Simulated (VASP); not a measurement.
Consider the following.

```yaml
crystal:
  lattice:
    - [4.28570, 0.00000, 0.00000]
    - [0.00000, 4.28570, 0.00000]
    - [0.00000, 0.00000, 4.28570]
  atoms:
    - { symbol: Cs, position: [0.00000, 0.00000, 0.00000] }
    - { symbol: Br, position: [0.50000, 0.50000, 0.50000] }
```

Method: optB88-vdW, VASP's PBE PAW potentials (set 64) (plane waves; VASP). Run with 520 eV cut-off, 7×7×7 Γ-centred mesh, tetrahedra with Blöchl corrections, potentials Cs_sv Br.

Unless said otherwise, spin-orbit coupling is left out, though it shifts the bands of the heavy elements here.

Tabulate the total density of states (states/eV per cell) against energy (eV; zero at the valence-band maximum or, without a gap, the Fermi level).

(E (eV), DOS (states/eV)): (-9.96, 0.00); (-9.72, 0.00); (-9.48, 0.00); (-9.24, 0.00); (-9.00, 0.00); (-8.88, 0.00); (-8.64, 0.00); (-8.40, 0.00); (-8.16, 0.00); (-7.92, 0.00); (-7.68, 0.00); (-7.44, 0.00); (-7.20, 0.00); (-6.96, 1.89); (-6.84, 11.4); (-6.60, 6.56); (-6.36, 11.6); (-6.12, 0.00); (-5.88, 0.00); (-5.64, 0.00); (-5.40, 0.00); (-5.16, 0.00); (-5.04, 0.00); (-4.80, 0.00); (-4.56, 0.00); (-4.32, 0.00); (-4.08, 0.00); (-3.84, 0.00); (-3.60, 0.00); (-3.36, 0.00); (-3.12, 0.00); (-3.00, 0.00); (-2.76, 0.00); (-2.52, 0.00); (-2.28, 0.00); (-2.04, 0.00); (-1.80, 0.00); (-1.56, 0.00); (-1.32, 0.01); (-1.08, 1.81); (-0.96, 4.05); (-0.72, 5.42); (-0.48, 4.79); (-0.24, 7.84); (0.00, 0.56); (0.24, 0.00); (0.48, 0.00); (0.72, 0.00); (0.96, 0.00); (1.08, 0.00); (1.32, 0.00); (1.56, 0.00); (1.80, 0.00); (2.04, 0.00); (2.28, 0.00); (2.52, 0.00); (2.76, 0.00); (3.00, 0.00); (3.12, 0.00); (3.36, 0.00); (3.60, 0.00); (3.84, 0.00); (4.08, 0.00); (4.32, 0.00); (4.56, 0.00); (4.80, 0.03); (4.92, 0.08); (5.16, 0.34); (5.40, 0.79); (5.64, 1.74); (5.88, 3.31); (6.12, 3.65); (6.36, 3.05); (6.60, 2.41); (6.84, 1.88); (6.96, 1.54); (7.20, 1.85); (7.44, 5.29); (7.68, 1.65); (7.92, 3.50)
Only four empty bands were computed, so the density near the top of the range can be too low, as higher bands are missing.
Within 2 eV below the valence-band maximum the largest weight inside VASP's projection spheres is Br p.

The compound is CsBr in the CsCl type structure. It was relaxed first.
